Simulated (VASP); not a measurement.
These are modified Becke-Johnson potential (mBJ), VASP's PBE PAW potentials (set 64) (plane waves; VASP) values and carry that method's errors.

VASP ran on this input.

INCAR:
```
SYSTEM = HgTe
PREC = Accurate; ENCUT = 400; LREAL = .FALSE.
LASPH = .TRUE.
EDIFF = 1E-6; NELM = 200; ALGO = Normal
LMAXMIX = 6; LMIXTAU = .TRUE.
ISMEAR = 0; SIGMA = 0.05
METAGGA = MBJ
ISIF = 0
LWAVE = .FALSE.; LCHARG = .FALSE.; LORBIT = 11
```

File POSCAR:
```
HgTe
1
    4.7024905899     0.0000000000     0.0000000000
    0.0000000000     4.7024905899     0.0000000000
    0.0000000000     0.0000000000     6.3206823887
Hg Te
2 2
Direct
  0.0000000000   0.0000000000   0.0000000000
  0.5000000000   0.5000000000   0.5000000000
  0.5000000000   0.0000000000   0.2500000000
  0.0000000000   0.5000000000   0.7500000000
```

### KPOINTS
```
Automatic
0
G
 7 7 5
0 0 0
```

**KPOINTS_OPT**
```
k-points along high-symmetry lines
15
Line-mode
Reciprocal
  0.000000   0.000000   0.000000 ! GAMMA
  0.500000   0.500000   0.000000 ! S

  0.000000   0.000000   0.000000 ! GAMMA
  0.000000   0.000000   0.500000 ! Z

  0.000000   0.000000   0.000000 ! GAMMA
  0.500000   0.000000   0.000000 ! X

  0.000000   0.000000   0.000000 ! GAMMA
  0.000000   0.500000   0.000000 ! Y

  0.000000   0.000000   0.000000 ! GAMMA
  0.500000   0.000000   0.500000 ! U

  0.000000   0.000000   0.000000 ! GAMMA
  0.000000   0.500000   0.500000 ! T

  0.500000   0.500000   0.000000 ! S
  0.500000   0.500000   0.500000 ! R

  0.000000   0.000000   0.500000 ! Z
  0.500000   0.500000   0.500000 ! R
```

POTCAR, in this order: Hg Te (PBE.64 set). Program: vasp_std. Read from the step before: WAVECAR.

Output

### OSZICAR
```
       N       E                     dE             d eps       ncg     rms          rms(c)
DAV:   1     0.277811094101E+04    0.27781E+04   -0.26553E+00  1320   0.161E+01    0.574E+00
DAV:   2     0.277820903016E+04    0.98089E-01   -0.16150E+00  1332   0.716E+00    0.426E+00
DAV:   3     0.277846239985E+04    0.25337E+00   -0.16297E-01  1428   0.251E+00    0.339E+00
DAV:   4     0.277915220539E+04    0.68981E+00   -0.10918E+00  1320   0.756E+00    0.293E+00
DAV:   5     0.277894611710E+04   -0.20609E+00   -0.62442E-01  1320   0.624E+00    0.121E+00
DAV:   6     0.277915081596E+04    0.20470E+00   -0.21602E-02  1356   0.124E+00    0.160E-01
DAV:   7     0.277926952682E+04    0.11871E+00   -0.23573E-02  1344   0.802E-01    0.471E-01
DAV:   8     0.277923442761E+04   -0.35099E-01   -0.14270E-02  1362   0.696E-01    0.106E-01
DAV:   9     0.277926773062E+04    0.33303E-01   -0.18377E-03  1344   0.244E-01    0.911E-02
DAV:  10     0.277923693406E+04   -0.30797E-01   -0.75877E-04  1410   0.237E-01    0.130E-01
DAV:  11     0.277925164326E+04    0.14709E-01   -0.35390E-04  1332   0.167E-01    0.469E-02
DAV:  12     0.277925698420E+04    0.53409E-02   -0.17013E-04  1368   0.931E-02    0.286E-02
DAV:  13     0.277926085974E+04    0.38755E-02   -0.15018E-05  1542   0.210E-02    0.176E-02
DAV:  14     0.277925885470E+04   -0.20050E-02   -0.27379E-06  1116   0.152E-02    0.231E-02
DAV:  15     0.277926171739E+04    0.28627E-02   -0.29188E-06  1104   0.147E-02    0.546E-03
DAV:  16     0.277926338881E+04    0.16714E-02   -0.22733E-06   996   0.130E-02    0.619E-03
DAV:  17     0.277926376205E+04    0.37323E-03   -0.84777E-07   684   0.604E-03    0.297E-03
DAV:  18     0.277926374712E+04   -0.14924E-04   -0.82768E-08   666   0.171E-03    0.217E-03
DAV:  19     0.277926369159E+04   -0.55533E-04   -0.18148E-08   660   0.953E-04    0.191E-03
DAV:  20     0.277926353999E+04   -0.15160E-03   -0.80515E-09   660   0.606E-04    0.124E-03
DAV:  21     0.277926387151E+04    0.33152E-03   -0.23579E-07   660   0.370E-03    0.422E-03
DAV:  22     0.277926386441E+04   -0.70984E-05   -0.30839E-07   846   0.398E-03    0.283E-03
DAV:  23     0.277926367664E+04   -0.18778E-03   -0.29531E-08   666   0.116E-03    0.173E-03
DAV:  24     0.277926347056E+04   -0.20608E-03   -0.19085E-08   660   0.103E-03    0.107E-03
DAV:  25     0.277926345494E+04   -0.15616E-04   -0.17180E-08   660   0.822E-04    0.122E-03
DAV:  26     0.277926345216E+04   -0.27807E-05   -0.42221E-09   660   0.418E-04    0.118E-03
DAV:  27     0.277926334623E+04   -0.10593E-03   -0.23713E-09   660   0.339E-04    0.480E-04
DAV:  28     0.277926330836E+04   -0.37873E-04   -0.14118E-09   660   0.286E-04    0.281E-04
DAV:  29     0.277926327346E+04   -0.34894E-04   -0.38476E-10   660   0.144E-04    0.108E-04
DAV:  30     0.277926325656E+04   -0.16902E-04   -0.28165E-10   660   0.108E-04    0.482E-05
DAV:  31     0.277926323943E+04   -0.17129E-04   -0.11911E-10   660   0.789E-05    0.349E-05
DAV:  32     0.277926324325E+04    0.38199E-05   -0.60604E-11   660   0.654E-05    0.115E-05
DAV:  33     0.277926324136E+04   -0.18895E-05   -0.10043E-11   660   0.304E-05    0.110E-05
DAV:  34     0.277926324122E+04   -0.13790E-06   -0.67949E-12   660   0.131E-05
   1 F= 0.27792632E+04 E0= 0.27792633E+04  d E =-.527587E-04
       N       E                     dE             ncg
       N       E                     dE             ncg
       N       E                     dE             ncg
       N       E                     dE             ncg
```

### OUTCAR
```
------------------------ aborting loop because EDIFF is reached ----------------------------------------
  volume of cell :      139.77
      direct lattice vectors                 reciprocal lattice vectors
     4.702490590  0.000000000  0.000000000     0.212653270  0.000000000  0.000000000
     0.000000000  4.702490590  0.000000000     0.000000000  0.212653270  0.000000000
     0.000000000  0.000000000  6.320682389     0.000000000  0.000000000  0.158210766
 POSITION                                       TOTAL-FORCE (eV/Angst)
 -----------------------------------------------------------------------------------
      0.00000      0.00000      0.00000         0.000000     -0.000000     -0.000000
      2.35125      2.35125      3.16034        -0.000000     -0.000000      0.000000
      2.35125      0.00000      1.58017         0.000000      0.000000     -0.000000
      0.00000      2.35125      4.74051         0.000000      0.000000     -0.000000
 -----------------------------------------------------------------------------------
    total drift:                                0.000000      0.000000     -0.000000
  FREE ENERGIE OF THE ION-ELECTRON SYSTEM (eV)
  ---------------------------------------------------
  free  energy   TOTEN  =      2779.2632412242 eV

  energy  without entropy=     2779.2632939829  energy(sigma->0) =     2779.26326760

     CMBJ =    1.0000

     CMBJA=   -0.0120

     CMBJB=    1.0230

     CMBJE=    0.5000

    CMBJ =    1.2591

 total charge

# of ion       s       p       d       tot
------------------------------------------
    1        0.658   0.365   9.339  10.361
    2        0.658   0.365   9.339  10.361
    3        1.358   2.069   0.031   3.458
    4        1.358   2.069   0.031   3.458
--------------------------------------------------
tot          4.032   4.868  18.740  27.639
```
(Selected blocks of OUTCAR.)

**OUTCAR**
```
 val. band max:        2.8914037215   @ k =   0.0000   0.0000   0.0000

 cond. band min:       3.0251325007   @ k =   0.0000   0.0000   0.0000


 Fermi energy:         2.9627757763

 k-point     1 :       0.0000    0.0000    0.0000
  band No.  band energies     occupation
      1      -8.5695      2.00000
      2      -7.9049      2.00000
      3      -4.2043      2.00000
      4      -4.2043      2.00000
      5      -4.1945      2.00000
      6      -3.9689      2.00000
      7      -3.9002      2.00000
      8      -3.9002      2.00000
      9      -3.7024      2.00000
     10      -3.6814      2.00000
     11      -3.6324      2.00000
     12      -3.1988      2.00000
     13      -1.8330      2.00000
     14       0.8193      2.00000
     15       0.8193      2.00000
     16       2.8785      1.98288
     17       2.8785      1.98288
     18       2.8914      1.95648
     19       3.0251      0.07778
     20       5.0573      0.00000
     21       6.0627      0.00000
     22       7.6547      0.00000

 k-point     2 :       0.1429    0.0000    0.0000
  band No.  band energies     occupation
      1      -8.5120      2.00000
      2      -7.9088      2.00000
      3      -4.1909      2.00000
      4      -4.1789      2.00000
      5      -4.1649      2.00000
      6      -3.9759      2.00000
      7      -3.9179      2.00000
      8      -3.8694      2.00000
      9      -3.7060      2.00000
     10      -3.6814      2.00000
     11      -3.6443      2.00000
     12      -3.1662      2.00000
     13      -1.8706      2.00000
     14       0.6010      2.00000
     15       0.9364      2.00000
     16       1.5726      2.00000
     17       2.7437      2.00000
     18       2.8024      1.99999
     19       3.9814      0.00000
     20       5.2838      0.00000
     21       6.5048      0.00000
     22       7.6062      0.00000

 k-point     3 :       0.2857    0.0000    0.0000
  band No.  band energies     occupation
      1      -8.3611      2.00000
...
```

mBJ is a potential without an energy functional, so only the levels count. The band edges printed above are those of the 7×7×5 mesh, which misses the valence band's top: on the line from Γ to X, close to Γ, it reaches 3.007 eV, so the gap is at most about 0.02 eV. The bands change so fast near Γ that the 15 points per line can't tell this from zero. Unless said otherwise, spin-orbit coupling is left out, though it shifts the bands of the heavy elements here.

The compound is HgTe in the zinc blende structure. This cell is a film held at an in-plane strain of +2 % and +2 %.
